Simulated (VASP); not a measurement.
```
CELL_PARAMETERS angstrom
      3.48687     0.00000     0.00000
     -1.74344     3.01972     0.00000
      0.00000     0.00000    11.76341
ATOMIC_POSITIONS crystal
  Mn 0.31977 0.67970 0.12058
  Mn 0.67708 0.33627 0.63064
  Mn 0.66139 0.33771 0.87250
  Mn 0.33020 0.64618 0.37374
  As 0.02136 0.02227 0.99831
  As 0.99255 0.98250 0.50331
  As 0.32193 0.64718 0.74787
  As 0.67571 0.34817 0.25305
```
Starting moments (μB, in the order of the record's atoms Mn Mn Mn Mn As As As As): 4.0 4.0 4.0 4.0 0.0 0.0 0.0 0.0.

Computed with LDA (Ceperley-Alder, Perdew-Zunger), VASP's LDA PAW potentials (set 64) (plane waves; VASP 6.6.1). Numerical set-up: 300 eV cut-off, 4×4×2 Γ-centred mesh, Fermi-Dirac smearing of 0.10 eV, potentials Mn_pv As.

The moments were started parallel, and other spin orders were not tried in this run.

Question: The ions are relaxed. Give the cell that the relaxation ends in.

Answer: 
```
CELL_PARAMETERS angstrom
      3.48687     0.00000     0.00000
     -1.74344     3.01972     0.00000
      0.00000     0.00000    11.76341
ATOMIC_POSITIONS crystal
  Mn 0.33342 0.66694 0.12777
  Mn 0.66655 0.33317 0.62777
  Mn 0.66663 0.33288 0.87223
  Mn 0.33340 0.66703 0.37223
  As 0.99992 0.99981 0.99998
  As 0.00006 0.00015 0.50002
  As 0.33326 0.66631 0.75000
  As 0.66677 0.33370 0.25000
```
Space group P6_3/mmc (194), at a tolerance of 0.03 Å. The cell ends with 10.49 μB, on the sites 2.63 2.63 2.63 2.63 -0.05 -0.05 -0.10 -0.10 μB.

Question: How much energy does the relaxation gain?

Answer: The energy (σ→0) changes by -14.5 meV/atom, in 14 ionic steps.

The structure was generated: MnAs was put into an ordered model structure, which need not be its known phase. This run relaxes the ions in a fixed cell. The k-mesh is coarse (spacing up to 0.52 per Å, 2π included), so the numbers may not be converged in it. The run is one of a series of settings (EDIFFG = -0.005, IBRION = 2, NSW = 50 against the base run), some of them coarse on purpose.
